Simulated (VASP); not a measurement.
A convergence study with VASP on SiRu (space group Pm-3m): one setting is varied, all else stays as given below, so the limit is that of these other settings.

```
CELL_PARAMETERS angstrom
      2.91612     0.00000     0.00000
      0.00000     2.91612     0.00000
      0.00000     0.00000     2.91612
ATOMIC_POSITIONS crystal
  Si 0.50000 0.50000 0.50000
  Ru 0.00000 0.00000 0.00000
```

Calculation: PBE GGA, VASP's PBE PAW potentials (set 64) (plane waves; VASP). The tightest run used: 550 eV cut-off, 22×22×22 Γ-centred mesh, first-order Methfessel-Paxton smearing of 0.10 eV, potentials Si Ru_pv.

Problem. The settings run are 1×1×1 mesh; 2×2×2 mesh; 3×3×3 mesh; 4×4×4 mesh; 5×5×5 mesh; 6×6×6 mesh; 7×7×7 mesh; 8×8×8 mesh; 9×9×9 mesh; 10×10×10 mesh; 11×11×11 mesh; 12×12×12 mesh; 13×13×13 mesh; 14×14×14 mesh; 15×15×15 mesh; 16×16×16 mesh; 17×17×17 mesh; 18×18×18 mesh; 19×19×19 mesh; 20×20×20 mesh; 21×21×21 mesh; 22×22×22 mesh. From which on does the energy per atom stay within 0.01 eV/atom of the tightest run?

Solution. From 8×8×8 mesh on: it is off by 0.0033 there and by no more than 0.01 in any finer run, while 7×7×7 mesh is off by 0.0221.
```tsv
setting	E (eV/atom)	pressure (GPa)	irreducible k-points	difference judged (eV/atom)
1×1×1 mesh	-3.0099	41.20	1	4.9410
2×2×2 mesh	-7.6045	24.05	4	0.3464
3×3×3 mesh	-7.8877	4.22	4	0.0632
4×4×4 mesh	-7.8552	8.42	10	0.0957
5×5×5 mesh	-7.9490	5.31	10	0.0019
6×6×6 mesh	-7.9556	5.89	20	0.0047
7×7×7 mesh	-7.9287	6.77	20	0.0221
8×8×8 mesh	-7.9541	4.92	35	0.0033
9×9×9 mesh	-7.9462	5.71	35	0.0047
10×10×10 mesh	-7.9546	5.59	56	0.0037
11×11×11 mesh	-7.9469	5.34	56	0.0040
12×12×12 mesh	-7.9478	5.45	84	0.0031
13×13×13 mesh	-7.9509	5.42	84	0.0001
14×14×14 mesh	-7.9498	5.36	120	0.0011
15×15×15 mesh	-7.9504	5.66	120	0.0005
16×16×16 mesh	-7.9490	5.53	165	0.0019
17×17×17 mesh	-7.9506	5.35	165	0.0002
18×18×18 mesh	-7.9509	5.60	220	0.0000
19×19×19 mesh	-7.9503	5.39	220	0.0006
20×20×20 mesh	-7.9504	5.60	286	0.0004
21×21×21 mesh	-7.9506	5.48	286	0.0003
22×22×22 mesh	-7.9509	5.39	364	0.0000
```

Left out are rungs that failed or repeat a setting and relaxations that didn't move; long series are thinned to 24 rows.

The structure comes from a computed database's SiRu entry (Pm-3m); how it stands against other phases isn't given here. The cell was not relaxed at this level.
